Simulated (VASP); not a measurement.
InGaO: density of states with PBE

Crystal: InGaO.

```
In Ga O
1.0
     1.57694    0.91045    6.69691
    -1.57694    0.91045    6.69691
     0.00000   -1.82090    6.69691
In Ga O
1 1 1
Direct
  0.79416 0.79416 0.79416
  0.26011 0.26011 0.26011
  0.96591 0.96591 0.96591
```

The cell was built by a generator and needn't be a form met in nature.

| Property | Result |
| --- | --- |
| Program | VASP 6.6.1 |
| Task | density of states |
| Functional | PBE |
| Potentials or basis | VASP PAW PBE potentials, release 64 (In_d, Ga_d, O) |
| Cutoff | 520 eV |
| k mesh | 12 × 12 × 12 |
| Occupations | gaussian, width 0.1 eV |
| Spin | no spin polarisation |
| k mesh for the DOS | 18 × 18 × 18 |
| Occupations for the DOS | tetrahedron |
| Further INCAR settings | ALGO = Normal; EDIFF = 1e-06 |

```json
{
  "Valence electrons inside the program's atomic spheres": "In 11.35; Ga 11.56; O 4.98"
}
```

Levels at points of the mesh, in eV from the Fermi level:
```tsv
k point	band 13	band 14	band 15	band 16	band 17	band 18	band 19	band 20
(0.00, 0.00, 0.00)	-6.13	-3.37	-3.37	-1.21	0.10	6.28	9.27	9.29
(0.50, 0.00, 0.00)	-4.42	-4.30	-2.92	-2.36	1.11	1.89	4.30	6.44
(0.50, 0.50, 0.00)	-4.54	-4.30	-2.68	-2.36	0.50	2.30	4.69	6.55
(0.50, 0.50, 0.50)	-5.30	-3.37	-3.37	-2.78	1.72	4.54	9.33	9.33
```

States per cell in windows of 1 eV (zero at the Fermi level; states under -8 eV left out):
```tsv
from (eV)	total	O3_p	In1_p	Ga2_p	Ga2_s	In1_s	Ga2_d
-8.0	1.76	0.47	0.02	0.05	0.46	0.12	0.03
-7.0	0.09	0.02	0.00	0.00	0.01	0.02	0.00
-6.0	1.62	0.49	0.04	0.12	0.12	0.23	0.03
-5.0	2.49	1.22	0.04	0.21	0.03	0.13	0.08
-4.0	1.40	0.69	0.06	0.07	0.01	0.12	0.05
-3.0	0.49	0.09	0.06	0.01	0.01	0.11	0.00
-2.0	0.80	0.15	0.11	0.03	0.03	0.11	0.01
-1.0	1.09	0.22	0.11	0.08	0.10	0.11	0.01
0.0	0.82	0.09	0.15	0.05	0.09	0.05	0.01
1.0	0.67	0.06	0.13	0.03	0.06	0.04	0.01
2.0	1.32	0.12	0.25	0.08	0.13	0.05	0.03
3.0	1.25	0.11	0.28	0.07	0.13	0.03	0.02
4.0	1.53	0.12	0.26	0.20	0.09	0.04	0.05
5.0	1.06	0.06	0.20	0.17	0.05	0.02	0.03
6.0	0.82	0.04	0.17	0.15	0.02	0.02	0.02
7.0	0.29	0.01	0.05	0.07	0.01	0.01	0.01
```

Wall time 7.3 min on 4 MPI ranks on Intel(R) Xeon(R) 6975P-C (Granite Rapids), on a shared host, peak memory 0.97 GiB a rank.
